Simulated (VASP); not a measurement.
## Ru4Rh3 (an interface model): work function with PBE

Ru4Rh3 (an interface model):

```
Ru Rh
1.0
     2.71935    0.00000    0.00000
    -1.35967    2.35502    0.00000
     0.00000    0.00000   25.63240
Ru Rh
4 3
Direct
  0.33333 0.66667 0.23408
  0.66667 0.33333 0.31536
  0.33333 0.66667 0.39881
  0.66667 0.33333 0.48165
  0.66667 0.33333 0.57861
  0.33333 0.66667 0.66366
  0.00000 0.00000 0.74861
```

The cell was built by a generator and needn't be a form met in nature.

| Property | Result |
| --- | --- |
| Program | VASP 6.6.1 |
| Task | work function |
| Functional | PBE |
| Potentials or basis | VASP PAW PBE potentials, release 64 (Ru_pv, Rh_pv) |
| Cutoff | 520 eV |
| k mesh | 14 × 14 × 1 |
| Occupations | methfessel-paxton, width 0.1 eV |
| Spin | no spin polarisation |
| Dipole correction | yes |
| Further INCAR settings | ALGO = Normal; EDIFF = 1e-07 |

The largest force is 0.041 eV/Å. The band gap on the k mesh is none (metal or under the smearing width). The work function of the upper face is 5.17 eV and the work function of the lower face is 5.03 eV.

Forces in eV/Å, atoms in the order of the input:
```
Ru   0.000  0.000  0.041
Ru   0.000  0.000 -0.003
Ru   0.000  0.000  0.009
Ru   0.000  0.000 -0.017
Rh   0.000  0.000 -0.016
Rh   0.000  0.000 -0.014
Rh   0.000  0.000 -0.002
```

Levels at points of the mesh, in eV from the Fermi level:
```tsv
k point	band 47	band 48	band 49	band 50	band 51	band 52	band 53	band 54
(0.00, 0.00, 0.00)	-1.59	-1.11	-1.11	-0.84	-0.84	-0.56	-0.56	-0.52
(0.50, 0.00, 0.00)	0.39	0.58	0.80	0.99	1.36	1.37	1.41	1.61
```

Run time: 9.9 min on 2 MPI ranks on Intel(R) Xeon(R) Platinum 8175M CPU @ 2.50GHz (Skylake/Cascade Lake) (shared host), peak memory 0.36 GiB a rank.
